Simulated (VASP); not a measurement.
Calculation: LDA (Ceperley-Alder, Perdew-Zunger), VASP's LDA PAW potentials (set 64) (plane waves; VASP).

Input for VASP

**POSCAR**
```
KCl
1.0
  0.0000000000   2.7117286091   2.7117286091
  2.7117286091   0.0000000000   2.7117286091
  2.7117286091   2.7117286091   0.0000000000
K Cl
1 1
Direct
  0.0000000000   0.0000000000   0.0000000000
  0.5000000000   0.5000000000   0.5000000000
```

**KPOINTS**
```
Automatic mesh
0
Gamma
8 8 8
0 0 0
```

**INCAR**
```
SYSTEM = KCl
PREC = Accurate
ENCUT = 500
EDIFF = 1E-6
NELM = 100
ALGO = Normal
LREAL = .FALSE.
LASPH = .TRUE.
ISMEAR = 0
SIGMA = 0.05
LWAVE = .FALSE.
LCHARG = .FALSE.
IBRION = 2
ISIF = 3
NSW = 40
EDIFFG = -0.02
PSTRESS = 200
```

POTCAR, in this order: K_sv Cl (LDA.64 set). Program: vasp_std.

The run wrote:

OSZICAR:
```
       N       E                     dE             d eps       ncg     rms          rms(c)
DAV:   1     0.109673095311E+03    0.10967E+03   -0.76419E+03   696   0.123E+03
DAV:   2    -0.181899626316E+01   -0.11149E+03   -0.10057E+03   884   0.302E+02
DAV:   3    -0.679269062378E+01   -0.49737E+01   -0.49457E+01   900   0.594E+01
DAV:   4    -0.694872688588E+01   -0.15604E+00   -0.15586E+00  1132   0.108E+01
DAV:   5    -0.695100694097E+01   -0.22801E-02   -0.22799E-02   912   0.121E+00    0.939E+00
DAV:   6    -0.670202861277E+01    0.24898E+00   -0.46291E-01   832   0.496E+00    0.685E+00
DAV:   7    -0.667986688725E+01    0.22162E-01   -0.15280E-01   980   0.273E+00    0.273E+00
DAV:   8    -0.667857502656E+01    0.12919E-02   -0.21038E-02   864   0.149E+00    0.287E-01
DAV:   9    -0.667851109574E+01    0.63931E-04   -0.67768E-04   920   0.260E-01    0.852E-02
DAV:  10    -0.667854118069E+01   -0.30085E-04   -0.16872E-04   944   0.124E-01    0.456E-02
DAV:  11    -0.667853430720E+01    0.68735E-05   -0.20862E-05   924   0.459E-02    0.168E-02
DAV:  12    -0.667853335217E+01    0.95503E-06   -0.79533E-06   996   0.295E-02
   1 F= -.17001530E+01 E0= -.17001530E+01  d E =-.170015E+01
       N       E                     dE             d eps       ncg     rms          rms(c)
DAV:   1    -0.666271155380E+01    0.15823E-01   -0.26548E-02   888   0.191E+00    0.209E-01
DAV:   2    -0.666185745657E+01    0.85410E-03   -0.21668E-03   864   0.487E-01    0.971E-02
DAV:   3    -0.666164137195E+01    0.21608E-03   -0.74306E-04  1244   0.269E-01    0.775E-02
DAV:   4    -0.666164684551E+01   -0.54736E-05   -0.18711E-05  1116   0.353E-02    0.359E-02
DAV:   5    -0.666164967671E+01   -0.28312E-05   -0.18217E-05  1112   0.219E-02    0.484E-03
DAV:   6    -0.666164955933E+01    0.11738E-06   -0.33921E-07   588   0.696E-03
   2 F= -.17001585E+01 E0= -.17001585E+01  d E =-.552805E-05
       N       E                     dE             d eps       ncg     rms          rms(c)
DAV:   1    -0.667013487881E+01   -0.84852E-02   -0.62241E-03   860   0.924E-01    0.102E-01
DAV:   2    -0.666993529670E+01    0.19958E-03   -0.50681E-04   864   0.234E-01    0.467E-02
DAV:   3    -0.666988517692E+01    0.50120E-04   -0.17085E-04  1240   0.129E-01    0.374E-02
DAV:   4    -0.666988642777E+01   -0.12508E-05   -0.42536E-06   972   0.165E-02    0.174E-02
DAV:   5    -0.666988712451E+01   -0.69674E-06   -0.51730E-06  1096   0.116E-02
   3 F= -.17001942E+01 E0= -.17001942E+01  d E =-.412886E-04
```

File OUTCAR:
```
------------------------ aborting loop because EDIFF is reached ----------------------------------------
  FORCE on cell =-STRESS in cart. coord.  units (eV):
  Direction    XX          YY          ZZ          XY          YZ          ZX
  --------------------------------------------------------------------------------------
  Total        4.9672177      4.9672177      4.9672177     -0.0000000      0.0000000      0.0000000
  in kB      199.9003889    199.9003889    199.9003889     -0.0000000      0.0000000      0.0000000
  external PRESSURE =      -0.0996111 kB  Pullay stress =     200.0000000 kB
  volume of cell :       39.81
      direct lattice vectors                 reciprocal lattice vectors
     0.000000000  2.710150325  2.710150325    -0.184491611  0.184491611  0.184491611
     2.710150325  0.000000000  2.710150325     0.184491611 -0.184491611  0.184491611
     2.710150325  2.710150325  0.000000000     0.184491611  0.184491611 -0.184491611
  FREE ENERGIE OF THE ION-ELECTRON SYSTEM (eV)
  ---------------------------------------------------
  free  energy   TOTEN  =        -6.6698871245 eV

  energy  without entropy=       -6.6698871245  energy(sigma->0) =       -6.66988712
  enthalpy is  TOTEN    =        -1.7001942433 eV   P V=        4.9696928812

 reached required accuracy - stopping structural energy minimisation
```
(Selected blocks of OUTCAR.)

File CONTCAR:
```
KCl
   1.00000000000000
     0.0000000000000000    2.7101503245088443    2.7101503245088443
     2.7101503245088443    0.0000000000000000    2.7101503245088443
     2.7101503245088443    2.7101503245088443    0.0000000000000000
  K               Cl
     1     1
Direct
     0.0000000000000000    0.0000000000000000    0.0000000000000000
     0.5000000000000000    0.5000000000000000    0.5000000000000000
```

**OUTCAR**
```
 val. band max:        0.5032750195   @ k =   0.0000   0.0000   0.0000

 cond. band min:       5.6830055250   @ k =   0.5000   0.5000   0.0000


 Fermi energy:         0.7572665613

 k-point     1 :       0.0000    0.0000    0.0000
  band No.  band energies     occupation
      1     -25.7034      2.00000
      2     -12.2756      2.00000
      3      -9.3530      2.00000
      4      -9.3530      2.00000
      5      -9.3530      2.00000
      6       0.5033      2.00000
      7       0.5033      2.00000
      8       0.5033      2.00000
      9       7.2350      0.00000
     10       8.3173      0.00000
     11       8.3173      0.00000
     12       8.3173      0.00000

 k-point     2 :       0.1250    0.0000    0.0000
  band No.  band energies     occupation
      1     -25.6874      2.00000
      2     -12.3992      2.00000
      3      -9.3564      2.00000
      4      -9.3564      2.00000
      5      -9.2123      2.00000
      6       0.0915      2.00000
      7       0.3339      2.00000
      8       0.3339      2.00000
      9       7.7613      0.00000
     10       8.2961      0.00000
     11       8.6262      0.00000
     12       8.6262      0.00000

 k-point     3 :       0.2500    0.0000    0.0000
  band No.  band energies     occupation
      1     -25.6487      2.00000
      2     -12.6644      2.00000
      3      -9.3643      2.00000
      4      -9.3643      2.00000
      5      -8.8999      2.00000
      6      -0.7458      2.00000
      7      -0.0363      2.00000
      8      -0.0363      2.00000
      9       8.0926      0.00000
     10       9.3155      0.00000
     11       9.5039      0.00000
     12       9.5039      0.00000

 k-point     4 :       0.3750    0.0000    0.0000
  band No.  band energies     occupation
      1     -25.6094      2.00000
      2     -12.8975      2.00000
      3      -9.3717      2.00000
      4      -9.3717      2.00000
      5      -8.6092      2.00000
      6      -1.4575      2.00000
...
```

The compound is KCl in the rock salt structure. This run relaxes it under an external pressure of 20 GPa, where real KCl has the CsCl structure, so the rock salt phase is hypothetical here. Symmetry was kept, so distortions that lower it aren't found.
